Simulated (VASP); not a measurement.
A convergence study with VASP on MgH2 (rutile): one setting is varied, all else stays as given below, so the limit is that of these other settings. Each run relaxes cell and ions from the cell shown. The basis is that of the starting cell, so low cut-offs carry a Pulay error.

```yaml
crystal:
  lattice:
    - [4.52000, 0.00000, 0.00000]
    - [0.00000, 4.52000, 0.00000]
    - [0.00000, 0.00000, 3.02000]
  atoms:
    - { symbol: Mg, position: [0.00000, 0.00000, 0.00000] }
    - { symbol: Mg, position: [0.50000, 0.50000, 0.50000] }
    - { symbol: H, position: [0.30400, 0.30400, 0.00000] }
    - { symbol: H, position: [0.80400, 0.19600, 0.50000] }
    - { symbol: H, position: [0.19600, 0.80400, 0.50000] }
    - { symbol: H, position: [0.69600, 0.69600, 0.00000] }
```

Method: PBE GGA, VASP's PBE PAW potentials (set 64) (plane waves; VASP 6.6.1). The tightest run used: 700 eV cut-off, 4×4×6 Γ-centred mesh, Gaussian smearing of 0.050 eV, potentials Mg H.

Gaps are read on the run's mesh, which can miss a band edge.

| setting | relaxed volume (Å³/atom) | E (eV/atom) | gap on the mesh (eV) | plane waves |
|---|---|---|---|---|
| ENCUT = 150 | 9.267 | -2.9068 | 3.921 | 268 |
| ENCUT = 200 | 9.567 | -2.9136 | 3.951 | 409 |
| ENCUT = 250 | 9.767 | -2.9243 | 3.923 | 568 |
| ENCUT = 300 | 9.934 | -2.9347 | 3.927 | 744 |
| ENCUT = 350 | 10.044 | -2.9383 | 3.917 | 930 |
| ENCUT = 400 | 10.108 | -2.9405 | 3.911 | 1145 |

Q: These are the cheaper rows. Estimate the results at ENCUT = 700, and how far the last row shown lies from them.

A: 
```tsv
quantity	tightest run	last row shown is off by
relaxed volume (Å³/atom)	10.214	-0.106
E (eV/atom)	-2.9425	0.0020
gap on the mesh (eV)	3.894	0.016
```

The compound is MgH2 in the rutile structure.
